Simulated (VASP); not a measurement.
Computed with modified Becke-Johnson potential (mBJ), VASP's PBE PAW potentials (set 64) (plane waves; VASP).

VASP ran on this input.

POSCAR:
```
BAs
1
    4.7731239641     0.0000000000     0.0000000000
    0.0000000000     3.3806398473     0.0000000000
    0.0000000000     0.0000000000     3.3788374536
B As
2 2
Direct
  0.0000000000   0.0000000000   0.0000000000
  0.5000000000   0.5000000000   0.5000000000
  0.2500000000   0.0000000000   0.5000000000
  0.7500000000   0.5000000000   0.0000000000
```

INCAR:
```
SYSTEM = BAs
PREC = Accurate
ENCUT = 520
EDIFF = 1E-6
NELM = 200
ALGO = Normal
LREAL = .FALSE.
LASPH = .TRUE.
ISMEAR = 0
SIGMA = 0.05
METAGGA = MBJ
LMIXTAU = .TRUE.
LMAXMIX = 4
LWAVE = .FALSE.
LCHARG = .FALSE.
LORBIT = 11
ISIF = 0
```

**KPOINTS_OPT**
```
k-points along high-symmetry lines
15
Line-mode
Reciprocal
  0.000000   0.000000   0.000000 ! GAMMA
  0.500000   0.500000   0.000000 ! S

  0.000000   0.000000   0.000000 ! GAMMA
  0.000000   0.000000   0.500000 ! Z

  0.000000   0.000000   0.000000 ! GAMMA
  0.500000   0.000000   0.000000 ! X

  0.000000   0.000000   0.000000 ! GAMMA
  0.000000   0.500000   0.000000 ! Y

  0.000000   0.000000   0.000000 ! GAMMA
  0.500000   0.000000   0.500000 ! U

  0.000000   0.000000   0.000000 ! GAMMA
  0.000000   0.500000   0.500000 ! T

  0.500000   0.500000   0.000000 ! S
  0.500000   0.500000   0.500000 ! R

  0.000000   0.000000   0.500000 ! Z
  0.500000   0.500000   0.500000 ! R
```

File KPOINTS:
```
Automatic
0
G
  5 7 7
0 0 0
```

POTCAR, in this order: B As (PBE.64 set). Program: vasp_std. Read from the step before: WAVECAR.

Output of the run:

OSZICAR:
```
       N       E                     dE             d eps       ncg     rms          rms(c)
DAV:   1     0.231030541379E+03    0.23103E+03   -0.21810E+00  1152   0.187E+01    0.162E+00
DAV:   2     0.230867595548E+03   -0.16295E+00   -0.20708E+00  1152   0.144E+01    0.344E+00
DAV:   3     0.230799900187E+03   -0.67695E-01   -0.63593E-02  1460   0.178E+00    0.399E+00
DAV:   4     0.231110939565E+03    0.31104E+00   -0.95665E-03  1388   0.908E-01    0.345E+00
DAV:   5     0.231844681081E+03    0.73374E+00   -0.87353E-02  1288   0.223E+00    0.231E+00
DAV:   6     0.232131103533E+03    0.28642E+00   -0.18777E-02  1248   0.920E-01    0.180E+00
DAV:   7     0.232202319635E+03    0.71216E-01   -0.23107E-03  1436   0.472E-01    0.159E+00
DAV:   8     0.232189363720E+03   -0.12956E-01   -0.79563E-03  1352   0.602E-01    0.104E+00
DAV:   9     0.232199149253E+03    0.97855E-02   -0.38146E-03  1460   0.424E-01    0.568E-01
DAV:  10     0.232224761512E+03    0.25612E-01   -0.14042E-03  1480   0.256E-01    0.263E-01
DAV:  11     0.232216316541E+03   -0.84450E-02   -0.14507E-03  1324   0.324E-01    0.232E-02
DAV:  12     0.232215961962E+03   -0.35458E-03   -0.55477E-04  1284   0.199E-01    0.442E-02
DAV:  13     0.232212056264E+03   -0.39057E-02   -0.96328E-05  1264   0.896E-02    0.679E-03
DAV:  14     0.232213287977E+03    0.12317E-02   -0.12354E-05  1372   0.296E-02    0.170E-02
DAV:  15     0.232210859061E+03   -0.24289E-02   -0.45229E-06  1272   0.197E-02    0.537E-03
DAV:  16     0.232211745691E+03    0.88663E-03   -0.59193E-07   700   0.869E-03    0.144E-03
DAV:  17     0.232212097917E+03    0.35223E-03   -0.12688E-07   676   0.397E-03    0.799E-04
DAV:  18     0.232212071352E+03   -0.26565E-04   -0.29106E-08   664   0.135E-03    0.862E-04
DAV:  19     0.232212218709E+03    0.14736E-03   -0.90550E-09   648   0.102E-03    0.199E-04
DAV:  20     0.232212186892E+03   -0.31817E-04   -0.48208E-09   648   0.577E-04    0.397E-05
DAV:  21     0.232212179675E+03   -0.72169E-05   -0.92140E-10   636   0.317E-04    0.274E-05
DAV:  22     0.232212176999E+03   -0.26762E-05   -0.20285E-10   648   0.128E-04    0.474E-05
DAV:  23     0.232212181592E+03    0.45932E-05   -0.56938E-11   620   0.762E-05    0.108E-05
DAV:  24     0.232212181380E+03   -0.21153E-06   -0.17716E-11   624   0.356E-05
   1 F= 0.23221218E+03 E0= 0.23221218E+03  d E =-.348762E-11
       N       E                     dE             ncg
       N       E                     dE             ncg
       N       E                     dE             ncg
```

**OUTCAR**
```
------------------------ aborting loop because EDIFF is reached ----------------------------------------
  volume of cell :       54.52
      direct lattice vectors                 reciprocal lattice vectors
     4.773123964  0.000000000  0.000000000     0.209506396  0.000000000  0.000000000
     0.000000000  3.380639847  0.000000000     0.000000000  0.295801992  0.000000000
     0.000000000  0.000000000  3.378837454     0.000000000  0.000000000  0.295959783
  FREE ENERGIE OF THE ION-ELECTRON SYSTEM (eV)
  ---------------------------------------------------
  free  energy   TOTEN  =       232.2121813804 eV

  energy  without entropy=      232.2121813804  energy(sigma->0) =      232.21218138

     CMBJ =    1.0000

     CMBJA=   -0.0120

     CMBJB=    1.0230

     CMBJE=    0.5000

    CMBJ =    1.2132

 total charge

# of ion       s       p       d       tot
------------------------------------------
    1        0.668   1.155   0.000   1.824
    2        0.668   1.155   0.000   1.824
    3        1.197   1.706   0.102   3.005
    4        1.197   1.706   0.102   3.005
--------------------------------------------------
tot          3.730   5.724   0.203   9.657
```
(Selected blocks of OUTCAR.)

**OUTCAR**
```
 val. band max:        5.9122933757   @ k =   0.0000   0.0000   0.0000

 cond. band min:       7.6462428923   @ k =   0.2000   0.0000   0.0000


 Fermi energy:         6.1210623750

 k-point     1 :       0.0000    0.0000    0.0000
  band No.  band energies     occupation
      1      -9.3514      2.00000
      2      -5.0793      2.00000
      3      -2.6481      2.00000
      4       1.9555      2.00000
      5       1.9624      2.00000
      6       5.8960      2.00000
      7       5.8970      2.00000
      8       5.9123      2.00000
      9       7.8342      0.00000
     10       8.0338      0.00000
     11       9.6900      0.00000
     12       9.6919      0.00000

 k-point     2 :       0.2000    0.0000    0.0000
  band No.  band energies     occupation
      1      -9.1317      2.00000
      2      -6.0695      2.00000
      3      -1.3857      2.00000
      4       2.1791      2.00000
      5       2.1859      2.00000
      6       4.9572      2.00000
      7       5.1301      2.00000
      8       5.1334      2.00000
      9       7.6462      0.00000
     10       8.7885      0.00000
     11       9.2329      0.00000
     12      10.7213      0.00000

 k-point     3 :       0.4000    0.0000    0.0000
  band No.  band energies     occupation
      1      -8.4802      2.00000
      2      -7.4262      2.00000
      3       0.7487      2.00000
      4       2.8366      2.00000
      5       2.8428      2.00000
      6       2.9755      2.00000
      7       3.8757      2.00000
      8       3.8810      2.00000
      9       7.8620      0.00000
     10       8.4585      0.00000
     11      10.2255      0.00000
     12      11.9666      0.00000

 k-point     4 :       0.0000    0.1429    0.0000
  band No.  band energies     occupation
      1      -9.1284      2.00000
      2      -5.0477      2.00000
      3      -2.5241      2.00000
      4       1.0260      2.00000
      5       2.1556      2.00000
      6       4.4554      2.00000
...
```

mBJ is a potential without an energy functional, so only the levels count.

The compound is BAs in the zinc blende structure. This periodic cell, without vacuum, stands for a (110) film at a nominal in-plane strain of zero. It holds two primitive cells, so the bands are folded: k-points and levels at Γ here aren't those of the primitive zinc blende zone, and the conduction band minimum at k = 0.2 0 0 is a folded point. The cell's edges are slightly off the cubic ratio, which splits the threefold valence band top at Γ; spin–orbit coupling is left out.
